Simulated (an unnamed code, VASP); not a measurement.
# Cross-check of AlAs between VASP and the unnamed code, part 2 of 2

Aim: how closely do two programs agree when they are given the same cell, functional and k mesh? The cell is generated by rule, not measured, and may not be a known phase. Of the first pair: The structure shown is the start of the unnamed-code relaxation below; VASP solves that cell, so the two are compared at the walk's first step.

VASP 6.6.1 and the unnamed code.

So far: The starting structure; the unnamed code: relaxation, PBE; VASP: single point, PBE, start cell, pair 1.

### 3. VASP: single point, PBE, start cell, pair 1 (continued)

Level of this step: PBE; plane waves and PAW (Al, As); invented cell (VASP).

Numbers of over 12 decimals in the logs are rounded to 6 here.

From OUTCAR (step 3):

```text
ion  position               nearest neighbor table
   1  0.000  0.000  0.000-   6 2.40   6 2.40   6 2.40   4 2.55
   2  0.333  0.667  0.333-   4 2.40   4 2.40   4 2.40   5 2.55
   3  0.667  0.333  0.667-   5 2.40   5 2.40   5 2.40   6 2.55
   4  0.000  0.000  0.250-   2 2.40   2 2.40   2 2.40   1 2.55
   5  0.333  0.667  0.583-   3 2.40   3 2.40   3 2.40   2 2.55
   6  0.667  0.333  0.917-   1 2.40   1 2.40   1 2.40   3 2.55

  LATTYP: Found a hexagonal cell.
 ALAT       =     3.8960000000
 C/A-ratio  =     2.6159286448

 Subroutine GETGRP returns: Found  6 space group operations
 (whereof  6 operations were pure point group operations)

The static configuration has the point symmetry C_3v.

 Found     35 irreducible k-points:

   k-points           NKPTS =     35   k-points in BZ     NKDIM =     35   number of bands    NBANDS=     18

   dimension x,y,z NGX =    28 NGY =   28 NGZ =   70
   dimension x,y,z NGXF=    56 NGYF=   56 NGZF=  140

   ENCUT  =  400.0 eV  29.40 Ry    5.42 a.u.   6.35  6.35 16.62*2*pi/ulx,y,z

   NELECT =      24.0000    total number of electrons

 k-points in reciprocal lattice and weights: Automatic mesh
   0.00000000  0.00000000  0.00000000       0.004
   0.12500000  0.00000000  0.00000000       0.023
   0.25000000  0.00000000  0.00000000       0.023
   0.37500000  0.00000000  0.00000000       0.023
   0.50000000  0.00000000  0.00000000       0.012
   0.12500000  0.12500000  0.00000000       0.023
   0.25000000  0.12500000  0.00000000       0.047
   0.37500000  0.12500000  0.00000000       0.047
   0.25000000  0.25000000  0.00000000       0.023
[...]
0.25000000  0.25000000  0.50000000       0.023
   0.37500000  0.25000000  0.50000000       0.023

 average (electrostatic) potential at core
       1 -76.0281       2 -76.0280       3 -76.0280       4 -49.4261       5 -49.4262
       6 -49.4262

 E-fermi :   4.7486

 k-point     1 :       0.0000    0.0000    0.0000
  band No.  band energies     occupation
    ...
      8       3.5955      2.00000
      9       3.5955      2.00000
     10       3.8076      2.00000
     11       4.1229      2.00000
     12       4.1229      2.00000
     13       5.9774      0.00000
     14       6.9332      0.00000
     15       6.9332      0.00000
     16       8.0272      0.00000
     17       8.6425      0.00000
    ...

 k-point     2 :       0.1250    0.0000    0.0000
  band No.  band energies     occupation
    ...
      8       2.8410      2.00000
      9       3.1547      2.00000
     10       3.5723      2.00000
     11       3.7309      2.00000
     12       3.8551      2.00000
     13       6.5432      0.00000
     14       7.5368      0.00000
     15       7.7717      0.00000
     16       8.1624      0.00000
     17       8.9197      0.00000
    ...

 k-point     3 :       0.2500    0.0000    0.0000
  band No.  band energies     occupation
    ...
      8       1.6258      2.00000
      9       2.5857      2.00000
     10       3.2171      2.00000
     11       3.3448      2.00000
     12       3.4031      2.00000
     13       6.7704      0.00000
     14       6.9347      0.00000
     15       7.6201      0.00000
     16       7.8722      0.00000
     17       8.1322      0.00000
    ...

  Total        6.5465291      6.5465292     -1.8678913      0.0000000      0.0000000     -0.0000000
  in kB       78.2903639     78.2903651    -22.3382321      0.0000000      0.0000000     -0.0000000
  external PRESSURE =      44.7474990 kB  Pullay stress =       0.0000000 kB

  energy-cutoff  :      400.00
  volume of cell :      133.97
      direct lattice vectors                 reciprocal lattice vectors
     3.896000000  0.000000000  0.000000000     0.256673511  0.148190520  0.000000000
    -1.948000000  3.374035000  0.000000000     0.000000000  0.296381039  0.000000000
     0.000000000  0.000000000 10.191658000     0.000000000  0.000000000  0.098119462

 POSITION                                       TOTAL-FORCE (eV/Angst)
 -----------------------------------------------------------------------------------
      0.00000      0.00000      0.00000        -0.000000     -0.000000      0.556170
     -0.00000      2.24936      3.39722        -0.000000      0.000000      0.556170
      1.94800      1.12468      6.79444        -0.000000      0.000000      0.556170
      0.00000      0.00000      2.54792        -0.000000      0.000000     -0.556170
     -0.00000      2.24936      5.94513         0.000000     -0.000000     -0.556170
      1.94800      1.12468      9.34235         0.000000     -0.000000     -0.556170
 -----------------------------------------------------------------------------------
    total drift:                               -0.000000      0.000000      0.000793

  FREE ENERGIE OF THE ION-ELECTRON SYSTEM (eV)
  ---------------------------------------------------
  free  energy   TOTEN  =       -27.8869683278 eV

  energy  without entropy=      -27.8869683278  energy(sigma->0) =      -27.88696833

 total charge
# of ion       s       p       d       tot
------------------------------------------
    1        0.406   0.378   0.000   0.784
    2        0.406   0.378   0.000   0.784
    3        0.406   0.378   0.000   0.784
    4        1.194   1.701   0.026   2.921
    5        1.194   1.701   0.026   2.921
    6        1.194   1.701   0.026   2.921
--------------------------------------------------
tot          4.801   6.236   0.077  11.115

[... 3 further parts left out ...]
```

The run ends at a pressure of 4.47 GPa, with forces up to 0.56 eV/Å.

### 4. Differences

Known differences besides the potentials themselves: fixed occupations in the unnamed code, narrow Gaussian smearing in VASP; the data sets hold 54 valence electrons in the unnamed code (on its default PAW (the set named soft_2) files) and 24 in VASP; the cutoff is 420 eV in the unnamed code and 400 eV in VASP. Total energies have different zeros and are not compared.

Forces (eV/Å; atoms numbered as in POSCAR):

| atom | unnamed code x, y, z | VASP x, y, z |
| --- | --- | --- |
| Al1 | 0.000, 0.000, 0.548 | 0.000, 0.000, 0.556 |
| Al2 | 0.000, 0.000, 0.548 | 0.000, 0.000, 0.556 |
| Al3 | 0.000, 0.000, 0.548 | 0.000, 0.000, 0.556 |
| As4 | 0.000, 0.000, -0.548 | 0.000, 0.000, -0.556 |
| As5 | 0.000, 0.000, -0.548 | 0.000, 0.000, -0.556 |
| As6 | 0.000, 0.000, -0.548 | 0.000, 0.000, -0.556 |

The forces differ by 5.0 meV/Å r.m.s., which is 1.5 % of the r.m.s. force of 0.321 eV/Å (both taken over all components).

### 5. The unnamed code: relaxation, PBE

This run makes the geometry at which the two programs are then compared. The cell compared in this pair holds 133.01 Å³, against 133.97 Å³ for the pair before.

The structure compared here is the end of the unnamed-code relaxation.

This is the run of step 2 again, met here at its other cell.

### 6. VASP: single point, PBE, cell relaxed in part, pair 2

The same cell, functional and mesh now go to VASP, with its own data sets.

INCAR

```
SYSTEM = AlAs
PREC = Accurate
ENCUT = 500
EDIFF = 1E-06
NELM = 120
ISMEAR = 0
SIGMA = 0.01
LREAL = .FALSE.
ALGO = Normal
GGA = PE
NBANDS = 18
LORBIT = 11
LWAVE = .FALSE.
LCHARG = .FALSE.
ISIF = 2
LASPH = .TRUE.
GGA_COMPAT = .FALSE.
EFERMI = MIDGAP
KPAR = 2
```

POSCAR

```
AlAs
1.0
    3.8960000000      0.0000000000      0.0000000000
   -1.9480000000      3.3740349731      0.0000000000
    0.0000000000      0.0000000000     10.1186386544
Al As
3 3
Direct
    0.0000000000      0.0000000000      0.0029291859
    0.3333333333      0.6666666667      0.3362625192
    0.6666666667      0.3333333333      0.6695958526
    0.0000000000      0.0000000000      0.2470708141
    0.3333333333      0.6666666667      0.5804041474
    0.6666666667      0.3333333333      0.9137374808
```

KPOINTS

```
Automatic mesh
0
Gamma
8 8 4
0 0 0
```

PAW data sets: Al and As (PBE family, release 64).

On the command line:

```console
> mpirun -np 2 vasp_std
```

The program printed:

```text
[... set-up lines as in an earlier step ...]
 entering main loop
       N       E                     dE             d eps       ncg     rms          rms(c)
DAV:   1     0.728187701033E+02    0.72819E+02   -0.88064E+03  1260   0.103E+03
DAV:   2    -0.228955551480E+02   -0.95714E+02   -0.92216E+02  1644   0.153E+02
DAV:   3    -0.285943868762E+02   -0.56988E+01   -0.56821E+01  1656   0.397E+01
DAV:   4    -0.286583949328E+02   -0.64008E-01   -0.63979E-01  1688   0.484E+00
[...]
DAV:  10    -0.279470921264E+02   -0.27532E-03   -0.35166E-04  1454   0.110E-01    0.140E-02
DAV:  11    -0.279471005545E+02   -0.84281E-05   -0.28860E-05  1694   0.277E-02    0.968E-03
DAV:  12    -0.279471011708E+02   -0.61629E-06   -0.58180E-06  1504   0.127E-02
   1 F= -.27947101E+02 E0= -.27947101E+02  d E =0.000000E+00
```

From OUTCAR (step 6):

```text
  Total        5.6390101      5.6390101      0.1515589     -0.0000000      0.0000000     -0.0000000
  in kB       67.9239353     67.9239353      1.8255820     -0.0000000      0.0000000     -0.0000000
  external PRESSURE =      45.8911509 kB  Pullay stress =       0.0000000 kB

 POSITION                                       TOTAL-FORCE (eV/Angst)
 -----------------------------------------------------------------------------------
      0.00000      0.00000      0.02964         0.000000     -0.000000      0.003748
     -0.00000      2.24936      3.40252         0.000000      0.000000      0.003748
      1.94800      1.12468      6.77540         0.000000      0.000000      0.003748
      0.00000      0.00000      2.50002         0.000000     -0.000000     -0.003748
     -0.00000      2.24936      5.87290         0.000000      0.000000     -0.003748
      1.94800      1.12468      9.24578        -0.000000     -0.000000     -0.003748
 -----------------------------------------------------------------------------------
    total drift:                               -0.000000     -0.000000      0.001014

  FREE ENERGIE OF THE ION-ELECTRON SYSTEM (eV)
  ---------------------------------------------------
  free  energy   TOTEN  =       -27.9471011708 eV

  energy  without entropy=      -27.9471011708  energy(sigma->0) =      -27.94710117

[... 1 part as in an earlier step ...]

[... 2 further parts left out ...]
[key lines of the parts left out:]
E-fermi :   4.8386
```

The run ends at a pressure of 4.59 GPa, with forces up to 0.0037 eV/Å.

### 7. Differences

What differs besides the data sets and the points named for the pairs above, as far as they apply: the data sets hold 54 valence electrons in the unnamed code (on its default PAW (the set named soft_2) files) and 24 in VASP; the cutoff is 420 eV in the unnamed code and 500 eV in VASP; the unnamed code's pressure holds a Pulay correction, VASP's none. Total energies have different zeros and are not compared.

The two programs side by side:

| quantity | unnamed code | VASP | difference |
| --- | --- | --- | --- |
| pressure (GPa) | 4.39 | 4.59 | -0.20 |
| gap on the k mesh (eV) | 1.119 | 1.107 | +0.012 |

The largest component of a force difference here is 4 meV/Å. A gap on the mesh is an upper bound, since the band edges may lie between its points.

### 8. Summary of results

```
r.m.s. force difference (single point, PBE, start cell, pair 1)                   : 1.5 % of the r.m.s. force
difference in gap on the k mesh (single point, PBE, cell relaxed in part, pair 2) : 0.012 eV
```

**Reading.** The r.m.s. force difference is 1.5 % of the r.m.s. force (single point, PBE, start cell, pair 1), within the 3 % picked in this series as the mark of a large difference. The data sets hold unlike numbers of valence electrons (54 in the unnamed code and 24 in VASP), so part of the differences may come from the potentials. Such differences can come from data sets, numerical settings and the points named under the comparisons, not from the functional's error against experiment.

[Lines on the potential files, build, host, timing and source positions are cut from VASP's logs without a mark.]

[Logs are printed without paths, hosts, clocks, repeated set-up lines and the standing remarks that a program may print on its own settings, such as how far it seeks lower states.]

[Hosts, paths, dates, database ids (printed as entryN), source tags and the programs' standing remarks are cut or masked in the printed files.]

[VASP runs that did not converge can be left out without a line of their own.]
